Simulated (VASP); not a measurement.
# Li (Pm-3m) in VASP: a series of runs, part 2 of 2

VASP 6.6.1. Earlier steps stand in the parts before.

## 3. Single point, revPBE

This run uses another cell than the first one, of 21.40 Å³/atom, 1.042 times its volume.

Input file INCAR:

```
SYSTEM = Li
PREC = Accurate ; ENCUT = 520
EDIFF = 1E-6 ; ISMEAR = -1
SIGMA = 0.1 ; LREAL = .FALSE.
LASPH = .TRUE. ; NELM = 100
ALGO = Normal ; ISIF = 2
LWAVE = .FALSE. ; LCHARG = .FALSE.
GGA = RE ; NBANDS = 8
```

Input file KPOINTS:

```
Automatic mesh
0
G
  13 13 13
  0 0 0
```

Input file POSCAR:

```
Li
1.0
    2.7761941709      0.0000000000      0.0000000000
    0.0000000000      2.7761941709      0.0000000000
    0.0000000000      0.0000000000      2.7761941709
Li
1
Direct
    0.0000000000      0.0000000000      0.0000000000
```

Potentials or basis: VASP PAW PBE potentials, release 64 (Li_sv).

Launch:

```sh
cat potpaw_PBE.64/Li_sv/POTCAR > POTCAR
mpirun -np 1 vasp_std > vasp.out
```

OUTCAR:

```text
SYSTEM = Li
   PREC = Accurate
   ENCUT = 520
   EDIFF = 1E-6
   ISMEAR = -1
   LREAL = .FALSE.
   LASPH = .TRUE.
   NELM = 100
   ISIF = 2
   GGA = RE

 ion  position               nearest neighbor table
   1  0.000  0.000  0.000-

  LATTYP: Found a simple cubic cell.
 ALAT       =     2.7761941709

  Lattice vectors:

 A1 = (   2.7761941709,   0.0000000000,   0.0000000000)
 A2 = (   0.0000000000,   2.7761941709,   0.0000000000)
 A3 = (   0.0000000000,   0.0000000000,   2.7761941709)

Analysis of symmetry for initial positions (statically):
=====================================================================
 Subroutine PRICEL returns:
 Original cell was already a primitive cell.

 Routine SETGRP: Setting up the symmetry group for a
 simple cubic supercell.

 Subroutine GETGRP returns: Found 48 space group operations
 (whereof 48 operations were pure point group operations)
 out of a pool of 48 trial point group operations.

The static configuration has the point symmetry O_h .

Analysis of symmetry for dynamics (positions and initial velocities):
=====================================================================
 Subroutine PRICEL returns:
[... 155 lines left out ...]

 E-fermi :   0.5298     XC(G=0):  -6.8325

 val. band max:        0.4066212459   @ k =   0.3846   0.2308   0.1538
 cond. band min:       0.6108055785   @ k =   0.4615   0.1538   0.1538
 fundamental gap:      0.2041843327
 Fermi energy:         0.5297620099

 k-point     1 :       0.0000    0.0000    0.0000
  band No.  band energies     occupation
      1     -46.5005      2.00000
      2      -2.9273      2.00000
      3      12.2067      0.00000
      4      12.2067      0.00000
      5      12.2067      0.00000
      6      14.4029      0.00000
      7      14.4029      0.00000
      8      20.3139      0.00000
[... 243 lines left out ...]
 k-point    24 :       0.3846    0.3077    0.0000
  band No.  band energies     occupation
      1     -46.4742      2.00000
      2       0.6739      0.38276
      3       4.2352      0.00000
      4       8.4946      0.00000
      5      11.6221      0.00000
      6      15.8862      0.00000
      7      20.6267      0.00000
      8      22.5646      0.00000

 [... further k-points ...]
[... 5 lines left out ...]
  --------------------------------------------------------------------------------------
  -------------------------------------------------------------------------------------
  Total       -0.0127668     -0.0127668     -0.0127668     -0.0000000      0.0000000     -0.0000000
  in kB       -0.9559710     -0.9559710     -0.9559710     -0.0000000      0.0000000     -0.0000000
  external PRESSURE =      -0.9559710 kB  Pullay stress =       0.0000000 kB

 VOLUME and BASIS-vectors are now :
 -----------------------------------------------------------------------------
  energy-cutoff  :      520.00
  volume of cell :       21.40
      direct lattice vectors                 reciprocal lattice vectors
     2.776194171  0.000000000  0.000000000     0.360205353  0.000000000  0.000000000
     0.000000000  2.776194171  0.000000000     0.000000000  0.360205353  0.000000000
     0.000000000  0.000000000  2.776194171     0.000000000  0.000000000  0.360205353

 POSITION                                       TOTAL-FORCE (eV/Angst)
 -----------------------------------------------------------------------------------
      0.00000      0.00000      0.00000         0.000000      0.000000      0.000000
 -----------------------------------------------------------------------------------
    total drift:                                0.000000     -0.000000      0.000000

  FREE ENERGIE OF THE ION-ELECTRON SYSTEM (eV)
  ---------------------------------------------------
  free  energy   TOTEN  =        -1.6959098186 eV

  energy  without entropy=       -1.6841805037  energy(sigma->0) =       -1.69004516
```

stdout:

```text
POSCAR found type information on POSCAR Li
 POSCAR found :  1 types and       1 ions
 scaLAPACK will be used
 -----------------------------------------------------------------------------
|                                                                             |
|                                                                             |
|     You enforced a specific xc type in the INCAR file but a different       |
|     I HOPE YOU KNOW WHAT YOU ARE DOING!                                     |
|                                                                             |
 -----------------------------------------------------------------------------

 LDA part: xc-table for (Slater+PW92), standard interpolation
 POSCAR, INCAR and KPOINTS ok, starting setup
 FFT: planning ... GRIDC
 FFT: planning ... GRID_SOFT
 FFT: planning ... GRID
 WAVECAR not read
 entering main loop
```

Run time: 3.3 s. Hardware: 1 thread of Intel Xeon 6975P-C (Granite Rapids), shared host; peak memory 0.13 GiB.

What came out:

```yaml
Free_energy: -1.6959 eV
Band_gap_on_the_k_mesh: none (metal or under the smearing width)
```

Caveat: the cutoff is under 1.25 times the usual one of these potentials, so pressure, stress and relaxed cells hold a basis-set (Pulay) error; the PAW data sets were made with another functional, which shifts forces and pressure a little.

## 4. Single point, revPBE

This run uses another cell than the first one, of 22.25 Å³/atom, 1.083 times its volume.

Input file INCAR:

```
SYSTEM = Li
PREC = Accurate
ENCUT = 520
EDIFF = 1E-6
ISMEAR = -1
SIGMA = 0.1
LREAL = .False.
LASPH = .True.
NELM = 100
ALGO = Normal
ISIF = 2
LWAVE = .False.
LCHARG = .True.
GGA = RE
LELF = .True.
LVHAR = .True.
NBANDS = 8
```

Input file KPOINTS:

```
Automatic mesh
0
Gamma
  13 13 13
  0 0 0
```

Input file POSCAR:

```
Li
1.0
    2.8127272311      0.0000000000      0.0000000000
    0.0000000000      2.8127272311      0.0000000000
    0.0000000000      0.0000000000      2.8127272311
Li
1
Direct
    0.0000000000      0.0000000000      0.0000000000
```

Potentials or basis: VASP PAW PBE potentials, release 64 (Li_sv).

Launch:

```sh
cat potpaw_PBE.64/Li_sv/POTCAR > POTCAR
mpirun -np 1 vasp_std > vasp.out
```

OUTCAR:

```text
SYSTEM = Li
   PREC = Accurate
   ENCUT = 520
   EDIFF = 1E-6
   ISMEAR = -1
   LREAL = .False.
   LASPH = .True.
   NELM = 100
   ISIF = 2
   GGA = RE

 ion  position               nearest neighbor table
   1  0.000  0.000  0.000-

  LATTYP: Found a simple cubic cell.
 ALAT       =     2.8127272311

  Lattice vectors:

 A1 = (   2.8127272311,   0.0000000000,   0.0000000000)
 A2 = (   0.0000000000,   2.8127272311,   0.0000000000)
 A3 = (   0.0000000000,   0.0000000000,   2.8127272311)

Analysis of symmetry for initial positions (statically):
[... 433 lines left out ...]
  band No.  band energies     occupation
      1     -46.6393      2.00000
      2       0.5605      0.41057
      3       4.0315      0.00000
      4       8.1546      0.00000
      5      11.2214      0.00000
      6      15.3613      0.00000
      7      20.0035      0.00000
      8      21.9065      0.00000

 [... further k-points ...]
[... 5 lines left out ...]
  --------------------------------------------------------------------------------------
  -------------------------------------------------------------------------------------
  Total       -0.0713548     -0.0713548     -0.0713548     -0.0000000      0.0000000     -0.0000000
  in kB       -5.1374884     -5.1374884     -5.1374884     -0.0000000      0.0000000     -0.0000000
  external PRESSURE =      -5.1374884 kB  Pullay stress =       0.0000000 kB

 VOLUME and BASIS-vectors are now :
 -----------------------------------------------------------------------------
  energy-cutoff  :      520.00
  volume of cell :       22.25
      direct lattice vectors                 reciprocal lattice vectors
     2.812727231  0.000000000  0.000000000     0.355526831  0.000000000  0.000000000
     0.000000000  2.812727231  0.000000000     0.000000000  0.355526831  0.000000000
     0.000000000  0.000000000  2.812727231     0.000000000  0.000000000  0.355526831

 POSITION                                       TOTAL-FORCE (eV/Angst)
 -----------------------------------------------------------------------------------
      0.00000      0.00000      0.00000         0.000000      0.000000      0.000000
 -----------------------------------------------------------------------------------
    total drift:                                0.000000     -0.000000      0.000000

  FREE ENERGIE OF THE ION-ELECTRON SYSTEM (eV)
  ---------------------------------------------------
  free  energy   TOTEN  =        -1.6948322579 eV

  energy  without entropy=       -1.6827460118  energy(sigma->0) =       -1.68878913
```

It took 3.5 s on 1 thread of Intel Xeon 6975P-C (Granite Rapids), shared host; peak memory 0.13 GiB.

What came out:

```
Free energy            : -1.6948 eV
Band gap on the k mesh : none (metal or under the smearing width)
```

Levels at points of the mesh, in eV from the Fermi level:
```tsv
k point	band 1	band 2	band 3	band 4	band 5	band 6
(0.00, 0.00, 0.00)	-47.09	-3.41	11.37	11.37	11.37	13.53
```

Caveat: the cutoff is under 1.25 times the usual one of these potentials, so pressure, stress and relaxed cells hold a basis-set (Pulay) error; the PAW data sets were made with another functional, which shifts forces and pressure a little.

## 5. The runs side by side

```tsv
cell	gap on the mesh (eV)
Pm-3m, 20.54 Å³/atom	none
Pm-3m, 21.4 Å³/atom	none
Pm-3m, 22.25 Å³/atom	none
```

Alike in all rows: task single point; level revPBE; potentials or basis VASP PAW PBE potentials, release 64 (Li_sv); no spin polarisation; k mesh 13 × 13 × 13; cutoff (eV) 520; smearing fermi-dirac 0.1 eV.

Every run on the cell as given and a fine mesh finds a metal.

Caveats: the cutoff is under 1.25 times the usual one of these potentials, so pressure, stress and relaxed cells hold a basis-set (Pulay) error; the PAW data sets were made with another functional, which shifts forces and pressure a little.

Total energies depend on the potentials used, so only differences within one code and one set of settings carry meaning.
